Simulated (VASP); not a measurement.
# Janus MoSSe monolayer and its bilayer, part 2 of 5

Aim: relax Janus MoSSe monolayer, place its levels against the vacuum, then find how two sheets stack and bind.

VASP 6.6.1, plane waves and PAW; the level of theory is named at each step.

So far. Step 2 (Relaxing the monolayer): The run ended after 10 ionic steps, 0.118 eV below its first step, once forces and stress met EDIFFG = -0.015. Step 3 (A second relaxation): The start already met the threshold, so nothing moved.

## (4) Potential and states of the slab

Level of this step: PBE with D3(BJ), no spin polarisation; plane waves and PAW (Mo, S, Se) (VASP).

A static run writes the electrostatic potential without exchange and correlation (LVHAR), which is flat in the vacuum and gives the level to count from. The dipole correction cancels the field that unlike faces would set up across the vacuum.

INCAR reads:

```
SYSTEM = MoSeS
PREC = Normal
ENCUT = 350
EDIFF = 1E-06
NELM = 120
ISMEAR = 0
SIGMA = 0.03
LREAL = .FALSE.
ALGO = Fast
GGA = PE
IVDW = 12
NBANDS = 15
LASPH = .TRUE.
LORBIT = 11
LWAVE = .FALSE.
LCHARG = .TRUE.
IDIPOL = 3
LDIPOL = .TRUE.
DIPOL = 0.5 0.5 0.5
LVHAR = .TRUE.
LVACPOTAV = .TRUE.
NEDOS = 1500
LELF = .TRUE.
```

POSCAR reads:

```
MoSeS
1.0
    3.2137633505      0.0000000000      0.0000000000
   -1.6068816753      2.7832007033      0.0000000000
    0.0000000000      0.0000000000     22.0000000000
Mo S Se
1 1 1
Direct
    0.3333333333      0.6666666667      0.4973448725
    0.6666666667      0.3333333333      0.4275546304
    0.6666666667      0.3333333333      0.5751004972
```

KPOINTS reads:

```
Automatic mesh
0
Gamma
12 12 1
0 0 0
```

KPOINTS_OPT reads:

```
Line mode
14
Line-mode
Reciprocal
  0.00000000   0.00000000   0.00000000 GAMMA
  0.50000000   0.00000000   0.00000000 M

  0.50000000   0.00000000   0.00000000 M
  0.33333333   0.33333333   0.00000000 K

  0.33333333   0.33333333   0.00000000 K
  0.00000000   0.00000000   0.00000000 GAMMA
```

The projector-augmented-wave data sets are Mo, S and Se (PBE family, release 64).

Launch:

```
$ mpirun -np 4 vasp_std
```

What it wrote:

```text
[banner, memory and clock lines left out]
running    4 mpi-ranks, on    1 nodes
 distrk:  each k-point on    4 cores,    1 groups
 distr:  one band on    1 cores,    4 groups

 POSCAR found type information on POSCAR MoS Se
 POSCAR found :  3 types and       3 ions
 LDA part: xc-table for (Slater+PW92), standard interpolation
|                                                                             |
|           W    W    AA    RRRRR   N    N  II  N    N   GGGG   !!!           |
|           W    W   A  A   R    R  NN   N  II  NN   N  G    G  !!!           |
|           W    W  A    A  R    R  N N  N  II  N N  N  G       !!!           |
|           W WW W  AAAAAA  RRRRR   N  N N  II  N  N N  G  GGG   !            |
|           WW  WW  A    A  R   R   N   NN  II  N   NN  G    G                |
|           W    W  A    A  R    R  N    N  II  N    N   GGGG   !!!           |
|                                                                             |
|     The number of bands has been changed from the values supplied in        |
|     The orbitals not found in the WAVECAR file will be initialized with     |
|     random numbers, which is usually adequate. For correlated               |
|     calculations, however, you should redo the groundstate calculation.     |
|     I found NBANDS = 15. Now, NBANDS = 16.                                  |
|                                                                             |

 POSCAR, INCAR and KPOINTS ok, starting setup
 FFT: planning ... GRIDC
 FFT: planning ... GRID_SOFT
 FFT: planning ... GRID
 WAVECAR not read
 entering main loop
       N       E                     dE             d eps       ncg     rms          rms(c)
DAV:   1     0.106052125601E+03    0.10605E+03   -0.50274E+03   608   0.607E+02
DAV:   2    -0.119388262614E+02   -0.11799E+03   -0.10992E+03   960   0.149E+02
DAV:   3    -0.219945743162E+02   -0.10056E+02   -0.99486E+01   808   0.532E+01
DAV:   4    -0.221606991800E+02   -0.16612E+00   -0.16594E+00   776   0.813E+00
DAV:   5    -0.221647805261E+02   -0.40813E-02   -0.40811E-02   848   0.120E+00    0.222E+01
RMM:   6    -0.212017852633E+02    0.96300E+00   -0.33131E+00   696   0.916E+00    0.748E+00
RMM:   7    -0.210072044493E+02    0.19458E+00   -0.93292E-01   682   0.535E+00    0.639E+00
RMM:   8    -0.208572220942E+02    0.14998E+00   -0.52446E-01   704   0.401E+00    0.111E+00
RMM:   9    -0.208487559300E+02    0.84662E-02   -0.59681E-02   760   0.176E+00    0.331E-01
RMM:  10    -0.208463599927E+02    0.23959E-02   -0.95685E-03   725   0.599E-01    0.182E-01
RMM:  11    -0.208457458868E+02    0.61411E-03   -0.21524E-03   765   0.283E-01    0.906E-02
RMM:  12    -0.208457891202E+02   -0.43233E-04   -0.55168E-04   788   0.134E-01    0.392E-02
RMM:  13    -0.208459250099E+02   -0.13589E-03   -0.36875E-04   740   0.965E-02    0.475E-02
RMM:  14    -0.208459785920E+02   -0.53582E-04   -0.64038E-05   781   0.470E-02    0.196E-02
RMM:  15    -0.208462770542E+02   -0.29846E-03   -0.14160E-04   765   0.526E-02    0.187E-02
RMM:  16    -0.208463641873E+02   -0.87133E-04   -0.23511E-05   767   0.275E-02    0.147E-02
RMM:  17    -0.208464334195E+02   -0.69232E-04   -0.75551E-06   723   0.139E-02    0.576E-03
RMM:  18    -0.208464676255E+02   -0.34206E-04   -0.34103E-06   625   0.874E-03    0.293E-03
RMM:  19    -0.208464871660E+02   -0.19541E-04   -0.16729E-06   584   0.605E-03    0.232E-03
RMM:  20    -0.208464912014E+02   -0.40354E-05   -0.41991E-07   543   0.329E-03    0.157E-03
RMM:  21    -0.208464929383E+02   -0.17369E-05   -0.23888E-07   473   0.235E-03    0.527E-04
RMM:  22    -0.208464932132E+02   -0.27491E-06   -0.28734E-08   306   0.120E-03
|                                                                             |
|           W    W    AA    RRRRR   N    N  II  N    N   GGGG   !!!           |
|           W    W   A  A   R    R  NN   N  II  NN   N  G    G  !!!           |
|           W    W  A    A  R    R  N N  N  II  N N  N  G       !!!           |
|           W WW W  AAAAAA  RRRRR   N  N N  II  N  N N  G  GGG   !            |
|           WW  WW  A    A  R   R   N   NN  II  N   NN  G    G                |
|           W    W  A    A  R    R  N    N  II  N    N   GGGG   !!!           |
|                                                                             |
|     Did not find any points to average over, which means that no vacuum     |
|     field-free region was found. Please increase the size of  your cell     |
|     in the dimension of the dipole correction to obtain accurate            |
|     workfunction values.                                                    |
|                                                                             |

   1 F= -.21849487E+02 E0= -.21849487E+02  d E =-.131406E-11
 Start KPOINTS_OPT (optional k-point list driver)
k-point batch [1-19\42]
       N       E                     dE             ncg
DAV:   1    -0.274469105211E+03   -0.64219E+04      616
DAV:   2    -0.238441793980E+04   -0.21099E+04      960
DAV:   3    -0.256506556075E+04   -0.18065E+03      824
DAV:   4    -0.256793020364E+04   -0.28646E+01      728
DAV:   5    -0.256799511304E+04   -0.64909E-01      800
DAV:   6    -0.256799780785E+04   -0.26948E-02      784
DAV:   7    -0.256799790775E+04   -0.99903E-04      832
DAV:   8    -0.256799791191E+04   -0.41547E-05      728
DAV:   9    -0.256799791220E+04   -0.29532E-06      544
[...]
k-point batch [39-42\42]
       N       E                     dE             ncg
DAV:   1     0.691183937876E+04   -0.18964E+03      128
DAV:   2     0.652720459980E+04   -0.38463E+03      200
DAV:   3     0.649088912312E+04   -0.36315E+02      176
DAV:   4     0.648999567040E+04   -0.89345E+00      160
DAV:   5     0.648997465228E+04   -0.21018E-01      144
DAV:   6     0.648997357122E+04   -0.10811E-02      176
DAV:   7     0.648997354039E+04   -0.30834E-04      160
DAV:   8     0.648997353795E+04   -0.24403E-05      152
DAV:   9     0.648997353793E+04   -0.17773E-07       72
```

The job ended after 8 s (4 MPI ranks of AMD EPYC 9R45, shared host; peak memory 0.55 GiB).

From OUTCAR (step 4):

```text
The static configuration has the point symmetry C_3v.

 Found     19 irreducible k-points:

   k-points           NKPTS =     19   k-points in BZ     NKDIM =     19   number of bands    NBANDS=     16

   NELECT =      18.0000    total number of electrons

 dipolmoment           0.000000      0.000000     -0.037111 electrons x Angstroem

 E-fermi :  -2.4556

 k-point     1 :       0.0000    0.0000    0.0000
  band No.  band energies     occupation
    ...
      5      -4.9999      2.00000
      6      -4.5819      2.00000
      7      -3.7214      2.00000
      8      -3.7214      2.00000
      9      -2.7056      2.00000
     10       0.3231      0.00000
     11       0.3231      0.00000
     12       0.6534      0.00000
     13       0.6534      0.00000
     14       2.1371      0.00000
    ...

 k-point     2 :       0.0833    0.0000    0.0000
  band No.  band energies     occupation
    ...
      5      -4.9178      2.00000
      6      -4.7656      2.00000
      7      -3.8602      2.00000
      8      -3.6638      2.00000
      9      -2.7289      2.00000
     10       0.1341      0.00000
     11       0.2363      0.00000
     12       0.3902      0.00000
     13       0.6039      0.00000
     14       2.3132      0.00000
    ...

 Edisp (eV)   -1.00299

  Total      -0.01051    -0.01051    -0.06692     0.00000    -0.00000    -0.00000
  in kB      -0.08560    -0.08560    -0.54486     0.00000    -0.00000    -0.00000
  external pressure =       -0.24 kB  Pullay stress =        0.00 kB

 POSITION                                       TOTAL-FORCE (eV/Angst)
 -----------------------------------------------------------------------------------
     -0.00000      1.85547     10.94159        -0.000000      0.000000      0.000768
      1.60688      0.92773      9.40620         0.000000      0.000000     -0.000252
      1.60688      0.92773     12.65221        -0.000000      0.000000     -0.000516
 -----------------------------------------------------------------------------------
    total drift:                                0.000002      0.000003     -0.000309

  FREE ENERGIE OF THE ION-ELECTRON SYSTEM (eV)
  ---------------------------------------------------
  free  energy   TOTEN  =       -21.8494870958 eV

  energy  without entropy=      -21.8494870958  energy(sigma->0) =      -21.84948710

 vacuum level on the upper side and lower side of the slab         2.643         3.393

[... 8 parts as in an earlier step ...]

[... 5 further parts left out ...]
```

This step gave:

* electronic cycles: 22
* Fermi energy: -2.456 eV
* least gap on mesh and path: 1.675 eV
* least direct gap on mesh and path: 1.675 eV
* vacuum levels: 2.643, 3.393 eV
* ionisation potentials of the upper and lower face: 5.229, 5.979 eV
* electron affinities of the upper and lower face: 3.554, 4.304 eV

The electronic bands at the labelled points (eV, zero at the valence-band top; v1 is the highest filled band, c1 the lowest empty one):

| point | v4 | v3 | v2 | v1 | c1 | c2 | c3 | c4 |
| --- | --- | --- | --- | --- | --- | --- | --- | --- |
| Γ | -2.00 | -1.13 | -1.13 | -0.12 | 2.91 | 2.91 | 3.24 | 3.24 |
| 0.54 of the way | -2.42 | -1.53 | -1.29 | -0.79 | 1.92 | 2.33 | 2.97 | 3.88 |
| M | -2.96 | -1.95 | -0.66 | -0.65 | 2.15 | 2.55 | 3.77 | 4.22 |
| 0.54 of the way | -3.09 | -2.45 | -1.95 | -0.21 | 2.01 | 2.88 | 3.24 | 4.32 |
| K | -3.48 | -2.97 | -2.17 | 0.00 | 1.68 | 2.77 | 3.36 | 4.75 |
| 0.54 of the way | -2.95 | -1.69 | -1.13 | -0.58 | 1.73 | 2.36 | 2.61 | 4.00 |
| Γ | -2.00 | -1.13 | -1.13 | -0.12 | 2.91 | 2.91 | 3.24 | 3.24 |

Of the projections kept (Mo, S, Se), the largest for each band there; the rest of the weight can lie on other orbitals:

| point | v4 | v3 | v2 | v1 | c1 | c2 | c3 | c4 |
| --- | --- | --- | --- | --- | --- | --- | --- | --- |
| Γ | Se 0.51 | Mo 0.70 | Mo 0.70 | Mo 0.78 | Mo 0.46 | Mo 0.46 | Se 0.59 | Se 0.59 |
| M | Mo 0.59 | Se 0.40 | Mo 0.72 | Se 0.47 | Mo 0.96 | Mo 0.90 | Mo 0.63 | Mo 0.58 |
| K | Mo 0.42 | S 0.47 | Mo 0.42 | Mo 0.85 | Mo 0.92 | Mo 0.75 | Mo 0.79 | Mo 0.69 |
| Γ | Se 0.51 | Mo 0.70 | Mo 0.70 | Mo 0.78 | Mo 0.46 | Mo 0.46 | Se 0.59 | Se 0.59 |

Zero at the Fermi level. The planar average of the electrostatic potential by height:

| height (Å) | planar average of the electrostatic potential (eV) |
| --- | --- |
| 0 | 5.47 |
| 1 | 5.85 |
| 2 | 5.85 |
| 3 | 5.85 |
| 4 | 5.85 |
| 5 | 5.85 |
| 6 | 5.85 |
| 7 | 5.82 |
| 8 | 5.25 |
| 9 | -7.37 |
| 10 | -6.72 |
| 11 | -8.00 |
| 12 | -6.52 |
| 13 | -9.16 |
| 14 | 4.08 |
| 15 | 5.05 |
| 16 | 5.10 |
| 17 | 5.10 |
| 18 | 5.10 |
| 19 | 5.10 |
| 20 | 5.10 |
| 21 | 5.10 |

Density of states in the PAW spheres, an atom over height of the layer and energy from the Fermi level.

Ten even steps from '_' (0.00 states/eV) to '@' (1.38 states/eV), each cell a mean:
```
______
______
..@@..
::@@::
..++--
--%%**
--++++
--**--
::++..
++@@==
::==::
++%%++
..::..
..::..
==%%==
..==--
__....
______
______
______
______
______
```
Columns: height of the layer (Å) from 9.4 to 12.7 (not evenly spaced); rows upwards: energy from the Fermi level (eV) from -7.9 to 0.5.

Valence density in the ca plane at fractional y = 0.333, with atoms of S and Se within 0.2 Å of it. It is the smooth field of the valence electrons, not physical close to the nuclei.

Ten even steps from '0' (0.0 e/Å³) to '9' (1.1 e/Å³), each cell a mean:
```
00000000000001478743223566521000000000000000
00000000000013887963225754752000000000000000
00000000000014961873225611762000000000000000
00000000000013898963224755751000000000000000
00000000000001367643223566421000000000000000
00000000000000122223332222100000000000000000
00000000000000011123432111100000000000000000
00000000000000123323322232210000000000000000
```
Columns run along c (16.0 Å, from fractional 0.17 to 0.90 of the cell), rows up along a (3.2 Å). Atoms in or near the plane, at fractional coordinates: S at (0.43, 0.67), Se at (0.58, 0.67).

ELF in the ca plane at fractional y = 0.333, with atoms of S and Se within 0.2 Å of it. It is the smooth field of the valence electrons, not physical close to the nuclei.

Values, 5 rows by 16 columns, each cell a mean:
```
0.00 0.00 0.00 0.00 0.10 0.35 0.82 0.79 0.47 0.47 0.80 0.85 0.44 0.05 0.00 0.00
0.00 0.00 0.00 0.00 0.11 0.54 0.92 0.55 0.51 0.49 0.62 0.91 0.63 0.14 0.02 0.00
0.00 0.00 0.00 0.00 0.07 0.35 0.82 0.79 0.47 0.47 0.79 0.85 0.45 0.08 0.02 0.00
0.00 0.00 0.00 0.00 0.01 0.04 0.25 0.43 0.22 0.23 0.47 0.32 0.07 0.00 0.00 0.00
0.00 0.00 0.00 0.00 0.00 0.03 0.23 0.41 0.21 0.22 0.45 0.30 0.06 0.00 0.00 0.00
```
Columns run along c (16.0 Å, from fractional 0.10 to 0.83 of the cell), rows up along a (3.2 Å). Atoms in or near the plane, at fractional coordinates: S at (0.43, 0.67), Se at (0.58, 0.67).

The map of layer states is cut here 0.5 eV above the Fermi level, so it leaves out the states above that.

The vacuum level lies 5.23 eV above the highest filled level at the upper face; the two faces differ by 0.75 eV, the step that the slab's dipole of -0.037 e·Å makes.

VASP counts the dipole in electrons times Å, so a positive number points the physical dipole along −c.

The program found no field-free point at its default tolerance, but its printed level agrees with the flat part of the planar average.

## (5) The slab in a field, field -0.1

A field across the slab, with the atoms held, gives the electronic response: the dipole changes linearly with the field, and the energy has a linear term from the slab's own dipole and a quadratic one from its polarisability.

INCAR, as its differences from that of step 4:

```diff
@@ -15,3 +15,4 @@
 LWAVE = .FALSE.
-LCHARG = .TRUE.
+LCHARG = .FALSE.
+KPAR = 4
 IDIPOL = 3
@@ -19,5 +20,2 @@
 DIPOL = 0.5 0.5 0.5
-LVHAR = .TRUE.
-LVACPOTAV = .TRUE.
-NEDOS = 1500
-LELF = .TRUE.
+EFIELD = -0.1
```

POSCAR is that of step 4.

KPOINTS is that of step 4.

Launch:

```
$ mpirun -np 4 vasp_std
```

What it wrote:

```text
[... set-up lines as in an earlier step ...]
 entering main loop
       N       E                     dE             d eps       ncg     rms          rms(c)
DAV:   1     0.112697365503E+03    0.11270E+03   -0.50843E+03   570   0.649E+02
DAV:   2    -0.111993111119E+02   -0.12390E+03   -0.11718E+03   942   0.155E+02
DAV:   3    -0.220126856422E+02   -0.10813E+02   -0.10701E+02   808   0.572E+01
DAV:   4    -0.222010272579E+02   -0.18834E+00   -0.18809E+00   696   0.921E+00
DAV:   5    -0.222060055148E+02   -0.49783E-02   -0.49759E-02   801   0.140E+00    0.222E+01
RMM:   6    -0.211893051324E+02    0.10167E+01   -0.34569E+00   635   0.986E+00    0.742E+00
RMM:   7    -0.209928332262E+02    0.19647E+00   -0.96232E-01   622   0.577E+00    0.627E+00
RMM:   8    -0.208632572624E+02    0.12958E+00   -0.54907E-01   645   0.434E+00    0.120E+00
RMM:   9    -0.208538392491E+02    0.94180E-02   -0.67265E-02   686   0.194E+00    0.342E-01
RMM:  10    -0.208513076368E+02    0.25316E-02   -0.10904E-02   669   0.663E-01    0.179E-01
RMM:  11    -0.208507132626E+02    0.59437E-03   -0.27415E-03   700   0.320E-01    0.916E-02
RMM:  12    -0.208507992813E+02   -0.86019E-04   -0.64134E-04   733   0.147E-01    0.408E-02
RMM:  13    -0.208509559236E+02   -0.15664E-03   -0.38408E-04   685   0.105E-01    0.477E-02
RMM:  14    -0.208510072722E+02   -0.51349E-04   -0.67130E-05   701   0.509E-02    0.197E-02
RMM:  15    -0.208513031923E+02   -0.29592E-03   -0.15334E-04   718   0.570E-02    0.168E-02
RMM:  16    -0.208513986274E+02   -0.95435E-04   -0.28398E-05   702   0.299E-02    0.140E-02
RMM:  17    -0.208514597379E+02   -0.61111E-04   -0.76004E-06   660   0.148E-02    0.574E-03
RMM:  18    -0.208514990067E+02   -0.39269E-04   -0.41361E-06   608   0.101E-02    0.334E-03
RMM:  19    -0.208515159782E+02   -0.16972E-04   -0.15333E-06   485   0.639E-03    0.193E-03
RMM:  20    -0.208515234880E+02   -0.75098E-05   -0.54514E-07   497   0.374E-03    0.167E-03
RMM:  21    -0.208515251990E+02   -0.17110E-05   -0.18188E-07   394   0.226E-03    0.498E-04
RMM:  22    -0.208515257622E+02   -0.56316E-06   -0.40811E-08   251   0.123E-03
   1 F= -.21854520E+02 E0= -.21854520E+02  d E =-.240741E-13
```

Run time: 5.2 s. Hardware: 4 MPI ranks; peak memory 0.68 GiB.

From OUTCAR (step 5):

```text
   NELECT =      18.0000    total number of electrons

 dipolmoment           0.000000      0.000000     -0.063583 electrons x Angstroem

 E-fermi :  -2.4344

 k-point     1 :       0.0000    0.0000    0.0000
  band No.  band energies     occupation
    ...
      5      -4.9944      2.00000
      6      -4.5675      2.00000
      7      -3.7132      2.00000
      8      -3.7132      2.00000
      9      -2.7060      2.00000
     10       0.3261      0.00000
     11       0.3261      0.00000
     12       0.6653      0.00000
     13       0.6653      0.00000
     14       2.3437      0.00000
    ...

 Edisp (eV)   -1.00299

  Total      -0.00806    -0.00806    -0.06853     0.00000    -0.00000    -0.00000
  in kB      -0.06562    -0.06562    -0.55798     0.00000    -0.00000    -0.00000
  external pressure =       -0.23 kB  Pullay stress =        0.00 kB

 POSITION                                       TOTAL-FORCE (eV/Angst)
 -----------------------------------------------------------------------------------
     -0.00000      1.85547     10.94159         0.000000      0.000000     -0.007361
      1.60688      0.92773      9.40620        -0.000000     -0.000000      0.003354
      1.60688      0.92773     12.65221         0.000000     -0.000000      0.004007
 -----------------------------------------------------------------------------------
    total drift:                                0.000002      0.000003     -0.000037

  FREE ENERGIE OF THE ION-ELECTRON SYSTEM (eV)
  ---------------------------------------------------
  free  energy   TOTEN  =       -21.8545196447 eV

  energy  without entropy=      -21.8545196447  energy(sigma->0) =      -21.85451964

 vacuum level on the upper side and lower side of the slab         3.253         2.435

[... 8 parts as in an earlier step ...]

[... 9 further parts left out ...]
```

This step gave:

| Item | Value |
| --- | --- |
| Fermi energy | -2.434 eV |
| dipole moment | 0, 0, -0.06358 e·Å |

Energy at zero smearing: -21.85452 eV.

## (6) The slab in a field, field 0.1

INCAR, as its differences from that of step 5:

```diff
@@ -20,2 +20,2 @@
 DIPOL = 0.5 0.5 0.5
-EFIELD = -0.1
+EFIELD = 0.1
```

POSCAR is that of step 5.

KPOINTS is that of step 5.

Launch:

```
$ mpirun -np 4 vasp_std
```

What it wrote:

```text
[... set-up lines as in an earlier step ...]
 entering main loop
       N       E                     dE             d eps       ncg     rms          rms(c)
DAV:   1     0.112367800440E+03    0.11237E+03   -0.50862E+03   570   0.649E+02
DAV:   2    -0.110537155589E+02   -0.12342E+03   -0.11626E+03   924   0.156E+02
DAV:   3    -0.219439708859E+02   -0.10890E+02   -0.10764E+02   794   0.574E+01
DAV:   4    -0.221394972432E+02   -0.19553E+00   -0.19521E+00   675   0.938E+00
[...]
RMM:  20    -0.208441098093E+02   -0.52605E-05   -0.53890E-07   481   0.457E-03    0.192E-03
RMM:  21    -0.208441109762E+02   -0.11669E-05   -0.19350E-07   397   0.231E-03    0.643E-04
RMM:  22    -0.208441113635E+02   -0.38733E-06   -0.36601E-08   250   0.124E-03
   1 F= -.21847105E+02 E0= -.21847105E+02  d E =-.387669E-17
```

Elapsed: 5.2 s, on 4 MPI ranks; peak memory 0.68 GiB; 19 s of CPU time.

OUTCAR, selected parts (step 6):

```text
 Edisp (eV)   -1.00299

  Total      -0.01170    -0.01170    -0.06840     0.00000    -0.00000     0.00000
  in kB      -0.09526    -0.09526    -0.55689     0.00000    -0.00000     0.00000
  external pressure =       -0.25 kB  Pullay stress =        0.00 kB

 POSITION                                       TOTAL-FORCE (eV/Angst)
 -----------------------------------------------------------------------------------
     -0.00000      1.85547     10.94159         0.000000     -0.000000      0.008595
      1.60688      0.92773      9.40620         0.000000     -0.000000     -0.003370
      1.60688      0.92773     12.65221        -0.000000      0.000000     -0.005225
 -----------------------------------------------------------------------------------
    total drift:                                0.000002      0.000003     -0.000034

  FREE ENERGIE OF THE ION-ELECTRON SYSTEM (eV)
  ---------------------------------------------------
  free  energy   TOTEN  =       -21.8471052460 eV

  energy  without entropy=      -21.8471052460  energy(sigma->0) =      -21.84710525

[... 2 parts as in an earlier step ...]

[... 1 further part left out ...]
[key lines of the parts left out:]
E-fermi :  -2.4264
```

This step gave:

```yaml
fermi_energy: -2.426 eV
dipole_moment: 0, 0, -0.01063 e·Å
gap_on_the_k_mesh: 1.676 eV
least_direct_gap_on_the_k_mesh: 1.676 eV
```

Energy at zero smearing: -21.84711 eV.

(Continued in part 3 of 5.)

[Lines on the potential files, build, host, timing and source positions are cut from VASP's logs without a mark.]

[Logs are printed without paths, hosts, clocks, repeated set-up lines and the standing remarks that a program may print on its own settings, such as how far it seeks lower states.]

[Hosts, paths, dates, database ids (printed as entryN), source tags and the programs' standing remarks are cut or masked in the printed files.]

[Runs that stopped without an error message from VASP are left out.]

[In band tables of VASP the shares of atoms and orbitals are scaled to a sum of 1 inside the atoms' spheres.]
